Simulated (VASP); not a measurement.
ScF3 (space group Pm-3m): the measured cell of entry 4127282 of the Crystallography Open Database is

```
CELL_PARAMETERS angstrom
      4.01245     0.00000     0.00000
      0.00000     4.01245     0.00000
      0.00000     0.00000     4.01245
ATOMIC_POSITIONS crystal
  Sc 0.00000 0.00000 0.00000
  F  0.50000 0.00000 0.00000
  F  0.00000 0.50000 0.00000
  F  0.00000 0.00000 0.50000
```

The numbers are results of r2SCAN meta-GGA, VASP's PBE PAW potentials (set 64) (plane waves; VASP), not measurements. Numerical set-up: 520 eV cut-off, 6×6×6 Γ-centred mesh, tetrahedra with Blöchl corrections, potentials Sc_sv F.

The calculation is for a static lattice at zero pressure; the measurement, whose temperature isn't given here, holds thermal and zero-point expansion. The entry's conditions were not checked, so it may have been measured under pressure.

Task: How far does the relaxed conventional cell lie from the measured one?

Result: 
```json
[
 {"": "a (Å)", "measured": "4.012", "computed": "4.041", "difference": "+0.7 %"},
 {"": "V (Å³/atom)", "measured": "16.15", "computed": "16.50", "difference": "+2.2 %"}
]
```

The structure comes from a measured ScF3 entry (Pm-3m) of the Crystallography Open Database, whose conditions weren't checked. It was relaxed first. Symmetry was kept, so distortions that lower it aren't found.
